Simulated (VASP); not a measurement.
Input:

```
CELL_PARAMETERS angstrom
      4.83869    -2.53312     0.00157
      4.83869     2.53312     0.00157
      3.51121     0.00000     4.18342
ATOMIC_POSITIONS crystal
  Fe 0.85359 0.85359 0.85359
  Fe 0.35359 0.35359 0.35359
  Fe 0.14641 0.14641 0.14641
  Fe 0.64641 0.64641 0.64641
  O  0.44465 0.05535 0.75000
  O  0.05535 0.75000 0.44465
  O  0.55535 0.94465 0.25000
  O  0.25000 0.55535 0.94465
  O  0.94465 0.25000 0.55535
  O  0.75000 0.44465 0.05535
```
Starting moments (μB, in the order of the record's atoms Fe Fe Fe Fe O O O O O O): 4.3 -4.3 4.3 -4.3 0.0 0.0 0.0 0.0 0.0 0.0.

These are PBE GGA + U (Dudarev), VASP's PBE PAW potentials (set 64) (plane waves; VASP) values and carry that method's errors. Run with 520 eV cut-off, 6×6×6 Γ-centred mesh, tetrahedra with Blöchl corrections, potentials Fe O, U − J: Fe 5.30 eV.

The cores are frozen, which limits the accuracy of field gradients.

Question: Give the principal components of the electric field gradient (V/Å²) and the asymmetry η at each nucleus. Order the components as |Vzz| ≥ |Vxx| ≥ |Vyy|, with η = (Vyy − Vxx)/Vzz (many texts swap the labels x and y).

Answer: 
| atom | Vxx | Vyy | Vzz | η |
|---|---|---|---|---|
| Fe1 | -9.7 | -9.7 | 19.5 | 0.00 |
| Fe2 | -9.7 | -9.7 | 19.5 | 0.00 |
| Fe3 | -9.7 | -9.7 | 19.5 | 0.00 |
| Fe4 | -9.7 | -9.7 | 19.5 | 0.00 |
| O5 | 31.2 | 9.4 | -40.6 | 0.54 |
| O6 | 31.2 | 9.4 | -40.6 | 0.54 |
| O7 | 31.2 | 9.4 | -40.6 | 0.54 |
| O8 | 31.2 | 9.4 | -40.6 | 0.54 |
| O9 | 31.2 | 9.4 | -40.6 | 0.54 |
| O10 | 31.2 | 9.4 | -40.6 | 0.54 |

The compound is Fe2O3 in the corundum structure. It was relaxed first.
